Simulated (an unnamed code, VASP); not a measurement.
# GeCl2 in two plane-wave programs

Aim: how closely do two programs agree when they are given the same cell, functional and k mesh? The cell is generated by rule, not measured, and may not be a known phase. The cell is taken from a series of runs on this material, whose earlier steps may have relaxed, scaled, displaced or heated it; both programs get it as it stands.

Main program and level: unnamed code; plane waves, with VASP 6.6.1 beside it; PBEsol.

The structure was built from a prototype and need not be the compound's stable phase.

**1. Set-up**

Symmetry: Cmcm, No. 63, orthorhombic system. Conventional cell: a = 6.490 Å, b = 6.490 Å, c = 12.980 Å, α = 90.00°, β = 90.00°, γ = 90.00°. Nearest to Ge lie 8 Cl at 2.77 to 2.85 Å. Nearest to Ge lie 4 Cl at 2.61 Å. Cl has 3 Ge at 2.61 to 2.85 Å nearest. Farther neighbours and most contacts between anions are not listed.

**2. VASP: single point, PBEsol, pair 1**

A single point takes one fixed geometry, so differences don't come from the geometry; what else differs is listed under the comparison.

Lines of VASP's logs that name or quote its potential files are left out.

Input file INCAR:

```
SYSTEM = GeCl2
PREC = Accurate
ENCUT = 500
EDIFF = 1E-06
NELM = 120
ISMEAR = 0
SIGMA = 0.02
LREAL = .FALSE.
ALGO = Normal
GGA = PS
NBANDS = 69
LORBIT = 11
LWAVE = .FALSE.
LCHARG = .FALSE.
ISIF = 2
LASPH = .TRUE.
GGA_COMPAT = .FALSE.
EFERMI = MIDGAP
KPAR = 2
```

Input file POSCAR:

```
GeCl2
1.0
    0.0000000000     -3.2449479433     -3.2449479433
    0.0000000000      3.2449479433     -3.2449479433
   12.9797917732      0.0000000000      0.0000000000
Ge Cl
4 8
Direct
    0.5000000000      0.5000000000      0.7500000000
    0.5000000000      0.5000000000      0.2500000000
    0.0338988489      0.9661011511      0.5000000000
    0.9661011511      0.0338988489      0.0000000000
    0.0106653262      0.4770159907      0.8750000000
    0.9893346738      0.5229840093      0.3750000000
    0.4770159907      0.0106653262      0.6250000000
    0.5229840093      0.9893346738      0.1250000000
    0.0106653262      0.4770159907      0.1250000000
    0.9893346738      0.5229840093      0.6250000000
    0.5229840093      0.9893346738      0.8750000000
    0.4770159907      0.0106653262      0.3750000000
```

Input file KPOINTS:

```
Automatic mesh
0
Gamma
6 6 2
0 0 0
```

PAW data sets: Ge_d and Cl (PBE family, release 64).

On the command line:

```
$ mpirun -np 2 vasp_std
```

Numbers of over 12 decimals in the logs are rounded to 6 here.

What it wrote:

```text
[banner, memory and clock lines left out]
running    2 mpi-ranks, on    1 nodes
 distrk:  each k-point on    1 cores,    2 groups
 distr:  one band on    1 cores,    1 groups

 POSCAR found type information on POSCAR GeCl
 POSCAR found :  2 types and      12 ions
|                                                                             |
|               ----> ADVICE to this user running VASP <----                  |
|                                                                             |
|     You enforced a specific xc type in the INCAR file but a different       |
|     [... a line on the potential file left out ...]
|     I HOPE YOU KNOW WHAT YOU ARE DOING!                                     |
|                                                                             |

 LDA part: xc-table for (Slater+PW92), standard interpolation
 POSCAR, INCAR and KPOINTS ok, starting setup
 FFT: planning ... GRIDC
 FFT: planning ... GRID_SOFT
 FFT: planning ... GRID
 WAVECAR not read
 entering main loop
       N       E                     dE             d eps       ncg     rms          rms(c)
DAV:   1     0.153604587426E+04    0.15360E+04   -0.45741E+04  4887   0.302E+03
DAV:   2     0.311165742384E+03   -0.12249E+04   -0.11588E+04  3612   0.944E+02
DAV:   3    -0.124078197358E+02   -0.32357E+03   -0.30499E+03  4255   0.240E+02
DAV:   4    -0.438074569101E+02   -0.31400E+02   -0.30662E+02  4144   0.864E+01
DAV:   5    -0.451201784027E+02   -0.13127E+01   -0.13018E+01  4155   0.177E+01    0.121E+01
DAV:   6    -0.435186104762E+02    0.16016E+01   -0.27245E+00  5010   0.888E+00    0.740E+00
DAV:   7    -0.434680151927E+02    0.50595E-01   -0.10900E+00  4745   0.371E+00    0.244E+00
DAV:   8    -0.434602708684E+02    0.77443E-02   -0.24288E-01  4688   0.296E+00    0.333E-01
DAV:   9    -0.434566026205E+02    0.36682E-02   -0.19052E-02  5028   0.955E-01    0.150E-01
DAV:  10    -0.434572582216E+02   -0.65560E-03   -0.20294E-03  4446   0.171E-01    0.937E-02
DAV:  11    -0.434574656512E+02   -0.20743E-03   -0.39173E-04  4610   0.111E-01    0.226E-02
DAV:  12    -0.434574622533E+02    0.33979E-05   -0.53622E-05  4177   0.312E-02    0.962E-03
DAV:  13    -0.434574741286E+02   -0.11875E-04   -0.15798E-05  3594   0.160E-02    0.337E-03
DAV:  14    -0.434574742762E+02   -0.14758E-06   -0.80424E-07  2689   0.802E-03
   1 F= -.43457474E+02 E0= -.43457474E+02  d E =0.000000E+00
```

Hardware: 2 MPI ranks of AMD EPYC 9R45 (Zen 5), shared host.

OUTCAR, selected parts (step 2):

```text
ion  position               nearest neighbor table
   1  0.500  0.500  0.750-   5 2.77   7 2.77  10 2.77  11 2.77
   2  0.500  0.500  0.250-   6 2.77   8 2.77   9 2.77  12 2.77
   3  0.034  0.966  0.500-   6 2.61   7 2.61  10 2.61  12 2.61
   4  0.966  0.034  0.000-   5 2.61   8 2.61   9 2.61  11 2.61
   5  0.011  0.477  0.875-   4 2.61   1 2.77
   6  0.989  0.523  0.375-   3 2.61   2 2.77
   7  0.477  0.011  0.625-   3 2.61   1 2.77
   8  0.523  0.989  0.125-   4 2.61   2 2.77
   9  0.011  0.477  0.125-   4 2.61   2 2.77
  10  0.989  0.523  0.625-   3 2.61   1 2.77
  11  0.523  0.989  0.875-   4 2.61   1 2.77
  12  0.477  0.011  0.375-   3 2.61   2 2.77

  LATTYP: Found a simple tetragonal cell.
 ALAT       =     4.5890493906
 C/A-ratio  =     2.8284271247

 Subroutine GETGRP returns: Found  8 space group operations
 (whereof  4 operations were pure point group operations)

The static configuration has the point symmetry C_2v.
 The point group associated with its full space group is D_2h.

 Found     26 irreducible k-points:

   k-points           NKPTS =     26   k-points in BZ     NKDIM =     26   number of bands    NBANDS=     69

   dimension x,y,z NGX =    36 NGY =   36 NGZ =   96
   dimension x,y,z NGXF=    72 NGYF=   72 NGZF=  192

   ENCUT  =  500.0 eV  36.75 Ry    6.06 a.u.   8.37  8.37 23.67*2*pi/ulx,y,z

   NELECT =     112.0000    total number of electrons

 k-points in reciprocal lattice and weights: Automatic mesh
   0.00000000  0.00000000  0.00000000       0.014
   0.16666667  0.00000000  0.00000000       0.056
   0.33333333  0.00000000  0.00000000       0.056
   0.50000000  0.00000000  0.00000000       0.028
   0.16666667  0.16666667  0.00000000       0.028
  -0.16666667  0.16666667  0.00000000       0.028
   0.33333333  0.16666667  0.00000000       0.056
  -0.16666667  0.33333333  0.00000000       0.056
   0.50000000  0.16666667  0.00000000       0.056
[...]
0.50000000  0.33333333  0.50000000       0.056
   0.50000000  0.50000000  0.50000000       0.014

 average (electrostatic) potential at core
       1 -76.2835       2 -76.2835       3 -75.9946       4 -75.9946       5 -92.2371
       6 -92.2371       7 -92.2371       8 -92.2371       9 -92.2371      10 -92.2371
      11 -92.2371      12 -92.2371

 E-fermi :   3.4641

 k-point     1 :       0.0000    0.0000    0.0000
  band No.  band energies     occupation
    ...
     52       1.2157      2.00000
     53       1.3044      2.00000
     54       1.5584      2.00000
     55       1.5953      2.00000
     56       1.9316      2.00000
     57       4.5622      0.00000
     58       4.8331      0.00000
     59       4.9435      0.00000
     60       5.1475      0.00000
     61       5.1588      0.00000
    ...

 k-point     2 :       0.1667    0.0000    0.0000
  band No.  band energies     occupation
    ...
     52       1.3259      2.00000
     53       1.3795      2.00000
     54       1.6449      2.00000
     55       1.8137      2.00000
     56       1.8737      2.00000
     57       4.9163      0.00000
     58       5.1246      0.00000
     59       5.2281      0.00000
     60       5.3384      0.00000
     61       5.6260      0.00000
    ...

 k-point     3 :       0.3333    0.0000    0.0000
  band No.  band energies     occupation
    ...
     52       1.5705      2.00000
     53       1.6983      2.00000
     54       1.7646      2.00000
     55       2.0607      2.00000
     56       2.2240      2.00000
     57       5.4217      0.00000
     58       5.5210      0.00000
     59       6.0084      0.00000
     60       6.1049      0.00000
     61       6.4226      0.00000
    ...

  Total        0.3547870      2.0688998      1.3479412      0.0000000      0.0000000      0.0000000
  in kB        2.0795296     12.1265385      7.9007505      0.0000000      0.0000000      0.0000000
  external PRESSURE =       7.3689396 kB  Pullay stress =       0.0000000 kB

  energy-cutoff  :      500.00
  volume of cell :      273.35
      direct lattice vectors                 reciprocal lattice vectors
     0.000000000 -3.244947943 -3.244947943     0.000000000 -0.154085677 -0.154085677
     0.000000000  3.244947943 -3.244947943     0.000000000  0.154085677 -0.154085677
    12.979791773  0.000000000  0.000000000     0.077042838  0.000000000  0.000000000

 POSITION                                       TOTAL-FORCE (eV/Angst)
 -----------------------------------------------------------------------------------
      9.73484      0.00000     -3.24495        -0.000000      0.000000     -0.000000
      3.24495      0.00000     -3.24495         0.000000      0.000000     -0.000000
      6.48990      3.02495     -3.24495         0.000000      0.003392     -0.000000
      0.00000     -3.02495     -3.24495         0.000000     -0.003392     -0.000000
     11.35732      1.51328     -1.58250        -0.103781      0.009390     -0.051691
      4.86742     -1.51328     -4.90740        -0.103781     -0.009390      0.051691
      8.11237     -1.51328     -1.58250         0.103781     -0.009390     -0.051691
      1.62247      1.51328     -4.90740         0.103781      0.009390      0.051691
      1.62247      1.51328     -1.58250         0.103781      0.009390     -0.051691
      8.11237     -1.51328     -4.90740         0.103781     -0.009390      0.051691
     11.35732      1.51328     -4.90740        -0.103781      0.009390      0.051691
      4.86742     -1.51328     -1.58250        -0.103781     -0.009390     -0.051691
 -----------------------------------------------------------------------------------
    total drift:                               -0.000000      0.000000     -0.000000

  FREE ENERGIE OF THE ION-ELECTRON SYSTEM (eV)
  ---------------------------------------------------
  free  energy   TOTEN  =       -43.4574742762 eV

  energy  without entropy=      -43.4574742762  energy(sigma->0) =      -43.45747428

 total charge
# of ion       s       p       d       tot
------------------------------------------
    1        1.429   0.462  10.016  11.908
    2        1.429   0.462  10.016  11.908
    3        1.421   0.514  10.026  11.962
    4        1.421   0.514  10.026  11.962
    5        1.600   3.468   0.000   5.068
    6        1.600   3.468   0.000   5.068
    7        1.600   3.468   0.000   5.068
    8        1.600   3.468   0.000   5.068
    9        1.600   3.468   0.000   5.068
   10        1.600   3.468   0.000   5.068
   11        1.600   3.468   0.000   5.068
   12        1.600   3.468   0.000   5.068
--------------------------------------------------
tot         18.501  29.696  40.086  88.283

[... 3 further parts left out ...]
```

The run ends at a pressure of 0.74 GPa, with forces up to 0.12 eV/Å.

**3. The unnamed code: single point, PBEsol, pair 1**

The unnamed code runs on its default PAW (the set named soft_2) files.

The same cell, functional, mesh and smearing now go to the unnamed code, which takes its cutoff from its data sets.

Input file input.yaml:

```yaml
crystal:
  lattice:
    - [0.0, -3.2449479433, -3.2449479433]
    - [0.0, 3.2449479433, -3.2449479433]
    - [12.9797917732, 0.0, 0.0]
  atoms:
    - { symbol: Ge, position: [0.5, 0.5, 0.75] }
    - { symbol: Ge, position: [0.5, 0.5, 0.25] }
    - { symbol: Ge, position: [0.0338988489, -0.0338988489, 0.5] }
    - { symbol: Ge, position: [-0.0338988489, 0.0338988489, 0.0] }
    - { symbol: Cl, position: [0.0106653262, 0.4770159907, 0.875] }
    - { symbol: Cl, position: [-0.0106653262, 0.5229840093, 0.375] }
    - { symbol: Cl, position: [0.4770159907, 0.0106653262, 0.625] }
    - { symbol: Cl, position: [0.5229840093, -0.0106653262, 0.125] }
    - { symbol: Cl, position: [0.0106653262, 0.4770159907, 0.125] }
    - { symbol: Cl, position: [-0.0106653262, 0.5229840093, 0.625] }
    - { symbol: Cl, position: [0.5229840093, -0.0106653262, 0.875] }
    - { symbol: Cl, position: [0.4770159907, 0.0106653262, 0.375] }
kpoints:
  mp_grid: { grid: [6, 6, 2] }
hamiltonian:
  xc: pbesol
scf:
  occupations: { method: gaussian, width: 0.02 }
output:
  forces: true
  stress: true
  eigenvalues: true
```

On the command line:

```
$ dft run input.yaml --threads 4 --pin off --max-ram 7168MiB --backend cpu --events-out ev --progress --plain --runs-dir out
```

What it wrote:

```text
Engine: dft, aarch64-unknown-linux-gnu
Pseudopotentials: kind: paw
Pseudopotential: Ge, paw, valence charge 14, recommended cutoff 420 eV (normal), Ge.paw
Pseudopotential: Cl, paw, valence charge 7, recommended cutoff 420 eV (normal), Cl.paw
Functional definition: PBEsol
  exchange = pbesol_x
  correlation = pbesol_c
Crystal: 12 atoms, lattice volume = 273.346 Å³
Basis set: ecut = 420 eV, 5363 PW (Γ), exchange–correlation on 64×64×180 points (8 copies of the dense FFT grid, shifted against one another)
Bands: 68, of which v1, the nominal top of the filled ones, is band 56 counted from 1 (55 counted from 0)
Symmetry: 8 space group operations
Space group: Cmcm (ITA 63), of the structure as read, at distance tolerance 6.5e-5 Å
k-points: 26 of 72
Non-local potential: Ge, projectors of the file, l = 0: 2, l = 1: 2, l = 2: 3, l = 3: 1
Non-local potential: Cl, projectors of the file, l = 0: 2, l = 1: 2, l = 2: 2
PAW form: soft (Blöchl's): semilocal exchange-correlation on the pseudo side does not see the compensation charge
PAW frozen core: Ge, regenerated for the run's functional, and the local potential with it (the file was generated under x = pbe(κ = 0.804, μ = 0.219515), c = pbe(β = 0.066725))
PAW frozen core: Cl, regenerated for the run's functional, and the local potential with it (the file was generated under x = pbe(κ = 0.804, μ = 0.219515), c = pbe(β = 0.066725))
PAW one-centre angular grid: Ge, 590 points (default); XC on 64 Gauss nodes
PAW one-centre angular grid: Cl, 110 points (default); XC on 64 Gauss nodes
Initial density: superposition of atomic densities (neutral atoms: chi_scale 0, normalization atom), corrected by the library's trained network
Initial wavefunctions: pseudopotential atomic-orbital guess
Functional: x = pbesol(κ = 0.804, μ = 0.123457), c = pbesol(β = 0.046)
SCF iter   1: F=—  HF=-25508.254862 eV  |F-HF|=—  |Δ(HF+E_count)|=         —  Δρ=4.39e-3  dr2=7.83e-2  ethr=1.77e-3  ⟨swp⟩=7.3  Hψ=6547  notcnv=0
preconditioner: auto → Resta (q_TF=auto, 2.351 Å⁻¹)  ε∞=3.2  [insulator: Δε(μ)=2.129 eV  Ē_g=16.147 eV  σ=0.020 eV  W_gap=1.00  n_scr=56 (ndim 8)  ℏωp=23.8 eV  f_vac=0.081  D(μ)=0.00/eV (n_scr^D=0)  ε∞_Penn≈3.2]
SCF iter   2: F=—  HF=-25508.229263 eV  |F-HF|=—  |Δ(HF+E_count)|=   2.56e-2  Δρ=1.48e-3  dr2=6.25e-3  ethr=6.99e-5  ⟨swp⟩=2.1  Hψ=2899  notcnv=0  defer=155
SCF iter   3: F=—  HF=-25508.229740 eV  |F-HF|=—  |Δ(HF+E_count)|=   4.78e-4  Δρ=5.38e-4  dr2=5.78e-4  ethr=5.58e-6  ⟨swp⟩=2.2  Hψ=2579  notcnv=0  defer=77
automatic band count: iteration 3 solves 65 bands in place of 68: the levels show a gap, and the empty bands left out lie too high to hold charge; the band table lists the bands solved (type scf.n_extra_bands for more)
SCF iter   4: F=—  HF=-25508.230393 eV  |F-HF|=—  |Δ(HF+E_count)|=   6.52e-4  Δρ=1.29e-4  dr2=5.65e-5  ethr=5.16e-7  ⟨swp⟩=2.0  Hψ=3071  notcnv=0  defer=77
SCF iter   5: F=—  HF=-25508.230577 eV  |F-HF|=—  |Δ(HF+E_count)|=   1.84e-4  Δρ=4.40e-5  dr2=9.41e-6  ethr=5.05e-8  ⟨swp⟩=2.0  Hψ=3039  notcnv=0  defer=77
SCF iter   6: F=—  HF=-25508.230601 eV  |F-HF|=—  |Δ(HF+E_count)|=   2.43e-5  Δρ=1.82e-5  dr2=1.60e-6  ethr=8.40e-9  ⟨swp⟩=2.0  Hψ=3049  notcnv=0  defer=77
SCF iter   7: F=-25508.230606 eV  HF=-25508.230606 eV  |F-HF|=1.94e-7  |Δ(HF+E_count)|=   5.02e-6  Δρ=4.69e-6  dr2=9.26e-8  ethr=8.93e-11  ⟨swp⟩=7.3  Hψ=8059  notcnv=0
SCF 1 converged in 7 iterations: F = -25508.230606 eV  dr2 = 9.26e-8
  greatest PAW one-centre occupation: 0.999 electrons in one spin orbital (limit 2), on the Ge atom at site 3 (counted from 0), in its partial waves of l = 2
SCF converged after 7 iterations
Free energy (F): -25508.230606 eV
Harris-Foulkes:  -25508.230606 eV  (|F-HF|=1.94e-7)
Internal energy: -25508.230606 eV  (E = F + TS)
E sigma→0 (E₀):  -25508.230606 eV
Fermi energy:    5.536531 eV
--- Per-component energies (eV) ---
  E_band       = -854.423705
  E_kinetic    = 1718.262732
  E_local      = -12204.039747  (includes V_loc(G=0)·N_el)
  E_nonlocal   = 1883.684608
  E_hartree    = 5070.759940
  E_xc         = -1143.712877
  E_vxc        = -1223.526532  (∫ρ·V_xc dr)
  E_paw        = -13017.529047  (= ΣΔE_a)
  E_vpaw       = -1170.323090  (= ΣTr[D̂ρ^β])
  E_aug_tail   = 0.001863  (compensation charges beyond the density's cutoff)
  E_ewald      = -7819.957281
  E_core_change = 4.299202  (= ΣΔE_core)
  E_smearing   = -0.000000  (= −TS)
  E_closure    = 0.000000  (closes the sum)
  Σ components = -25508.230606   (vs F -25508.230606, Δ=0.00e0)
--- Forces (eV/Å), atoms counted from 1 ---
  atom   1  Ge     0.00000000    -0.00000000     0.00000000
  atom   2  Ge     0.00000000    -0.00000000    -0.00000000
  atom   3  Ge     0.00000000     0.00149274     0.00000000
  atom   4  Ge     0.00000000    -0.00149274     0.00000000
  atom   5  Cl    -0.10365601     0.00898822    -0.05012018
  atom   6  Cl    -0.10365601    -0.00898822     0.05012018
  atom   7  Cl     0.10365601    -0.00898822    -0.05012018
  atom   8  Cl     0.10365601     0.00898822     0.05012018
  atom   9  Cl     0.10365601     0.00898822    -0.05012018
  atom  10  Cl     0.10365601    -0.00898822     0.05012018
  atom  11  Cl    -0.10365601     0.00898822     0.05012018
  atom  12  Cl    -0.10365601    -0.00898822    -0.05012018
  max |Σ_I F_I| component: 5.55e-17 eV/Å
--- Stress (GPa, compression-positive) ---
        0.268509       0.000000       0.000000
        0.000000       1.279874       0.000000
        0.000000       0.000000       0.855218
  P = ⅓ Tr σ = 0.8012 GPa (8.012 kbar)
--- Band table (eV; the first three rows and the last of 26) ---
  k-point 0: bands = [... 52 lower, 3.3796, 3.6350, 3.6719, 4.0082, 6.6338, 6.9028, 7.0143, 7.2156, ... 5 higher]
  k-point 1: bands = [... 52 lower, 3.5629, 3.5629, 3.6619, 3.6619, 6.8247, 6.8247, 7.1882, 7.1882, ... 5 higher]
  k-point 2: bands = [... 52 lower, 3.4562, 3.7205, 3.8874, 3.9502, 6.9856, 7.1961, 7.2950, 7.4073, ... 5 higher]
  k-point 25: bands = [... 52 lower, 3.9434, 3.9434, 3.9814, 3.9814, 7.7258, 7.7258, 7.9585, 7.9585, ... 5 higher]
```

It took 4.9 s on 4 threads of Arm Neoverse V2, shared host; peak memory 0.92 GiB.

The run ends at a pressure of 0.80 GPa, with forces up to 0.12 eV/Å.

**4. Side by side**

Known differences besides the potentials themselves: the cutoff is 420 eV in the unnamed code and 500 eV in VASP; the unnamed code makes its cores anew for this functional, VASP keeps those of its PBE data sets. Total energies have different zeros and are not compared.

Compared:

```
              quantity  unnamed  VASP  difference
        pressure (GPa)    0.80   0.74       +0.06
gap on the k mesh (eV)   2.195  2.196      -0.002
```

Forces on 9 of the 12 atoms, those with the largest forces and the largest differences (eV/Å; atoms numbered as in POSCAR):

| atom | unnamed code x, y, z | VASP x, y, z |
| --- | --- | --- |
| Ge3 | 0.000, 0.001, 0.000 | 0.000, 0.003, 0.000 |
| Ge4 | 0.000, -0.001, 0.000 | 0.000, -0.003, 0.000 |
| Cl5 | -0.104, 0.009, -0.050 | -0.104, 0.009, -0.052 |
| Cl6 | -0.104, -0.009, 0.050 | -0.104, -0.009, 0.052 |
| Cl7 | 0.104, -0.009, -0.050 | 0.104, -0.009, -0.052 |
| Cl8 | 0.104, 0.009, 0.050 | 0.104, 0.009, 0.052 |
| Cl10 | 0.104, -0.009, 0.050 | 0.104, -0.009, 0.052 |
| Cl11 | -0.104, 0.009, 0.050 | -0.104, 0.009, 0.052 |
| Cl12 | -0.104, -0.009, -0.050 | -0.104, -0.009, -0.052 |

The forces differ by 0.9 meV/Å r.m.s., which is 1.6 % of the r.m.s. force of 0.055 eV/Å (both taken over all components). A gap on the mesh is an upper bound, since the band edges may lie between its points.

[end of part 1 of 2]

[Lines on the potential files, build, host, timing and source positions are cut from VASP's logs without a mark.]

[Logs are printed without paths, hosts, clocks, repeated set-up lines and the standing remarks that a program may print on its own settings, such as how far it seeks lower states.]

[Hosts, paths, dates, database ids (printed as entryN), source tags and the programs' standing remarks are cut or masked in the printed files.]

[VASP runs that did not converge can be left out without a line of their own.]
